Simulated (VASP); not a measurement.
A 71-atom supercell of AlN (wurtzite) holds Ge on the Al site with a neighbouring N vacancy in charge state +1. It is relaxed twice with PBE, with the total moment held at 1 and at 3 μB. The energies are single points on these two structures, computed with HSE06 screened hybrid, VASP's PBE PAW potentials (set 64) (plane waves; VASP 6.6.1). Run with PREC = Normal, LREAL = Auto, ISYM = 0, NELECT = 283.0, EDIFF = 1E-5, 400 eV cut-off, 1×1×1 Γ-centred mesh, Gaussian smearing of 0.050 eV, potentials Al N Ge.

The cell is charged, with a uniform compensating background. The supercell is sampled at Γ alone, which is coarse: total energies, pressure and levels can be off, energies of defects by several tenths of an eV.

**Question.** Which spin state lies lower, and by how much?

**Answer.** The state with 1 μB lies lower, by 4.19 eV.

The cell is a supercell with a defect, built from AlN (wurtzite). The cell's shape comes from a PBE relaxation.
